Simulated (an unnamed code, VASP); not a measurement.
# Be2Ga: VASP beside the unnamed code

INCAR

```
ALGO = Normal ; DIPOL = 0.5 0.5 0.500
EDIFF = 1E-6 ; ENCUT = 520
GGA = PE ; IDIPOL = 3
ISIF = 2 ; ISMEAR = 0
LASPH = True ; LCHARG = False
LDIPOL = True ; LREAL = False
LWAVE = False ; NBANDS = 16
NELM = 60 ; PREC = Accurate
SIGMA = 0.1
```

File KPOINTS:

```
k-points
0
Gamma
  6 6 1
```

File POSCAR:

```
Be2Ga
1.0
    3.7141624800      0.0000000000      0.0000000000
   -1.8570807700      3.2165593900      0.0000000000
    0.0000000000      0.0000000000     15.0000000000
Be Ga
2 1
Direct
    0.3333333300      0.6666666700      0.4758552600
    0.6666666700      0.3333333300      0.5241447400
    0.0000000000      0.0000000000      0.5000000000
```

Input for the unnamed code:

```yaml
crystal:
  lattice:
    - [3.71416248, 0.0, 0.0]
    - [-1.85708077, 3.21655939, 0.0]
    - [0.0, 0.0, 15.0]
  atoms:
    - { symbol: Be, position: [0.33333333, 0.66666667, 0.47585526] }
    - { symbol: Be, position: [0.66666667, 0.33333333, 0.52414474] }
    - { symbol: Ga, position: [0.0, 0.0, 0.5] }
  periodic: [true, true, false]
basis:
  ecutwfc: 420
kpoints:
  mp_grid: { grid: [6, 6, 1] }
hamiltonian:
  xc: pbe
scf:
  occupations: { method: gaussian, width: 0.1 }
  lower_state_search: "off"
output:
  forces: true
  stress: true
  eigenvalues: true
```

Change from the starting cell: species swapped into a sheet of the SiNi2 type.

Alike in both runs: task single point; functional PBE; k mesh 6 × 6 × 1; occupations gaussian, width 0.1 eV; no spin polarisation.

|  | VASP | unnamed code |
| --- | --- | --- |
| version | VASP 6.6.1 | unnamed code |
| potentials or method | VASP PAW PBE potentials, release 64 (Be, Ga_d) | scalar-relativistic, plane waves, PAW |
| plane-wave cutoff (eV) | 520 | 420 |
| valence electrons in the cell | 17 | 17 |

The unnamed code gave:

```
gap on the k mesh at the Fermi level (eV) : none
rms of the force components (eV/Å)        : 0.514
```

Problem. What did VASP give for the same quantities?

Solution. gap on the k mesh at the Fermi level (eV): none; rms of the force components (eV/Å): 0.511.

Atom by atom the forces differ by 0.003 eV/Å (rms over components). A gap of «none» marks a metal or a gap that the smearing closes. The unnamed code warned: «slab_cell_height_set».

Time and hardware:

|  | VASP | unnamed code |
| --- | --- | --- |
| wall time | not given | 3.4 s |
| run on | 1 core | 1 thread |
| processor | AMD EPYC 9R45 (Zen 5) | Arm Neoverse V1 |
| launch command | `mpirun -np 1 vasp_std > vasp.out` | `dft run input.yaml --threads 1 --pin off --max-ram 2048MiB --backend cpu --events-out ev --progress --plain --runs-dir out` |

Each time is that of a single run on a shared host, so it is rough. A time includes anything else that the run computed. The unnamed code was a development build.
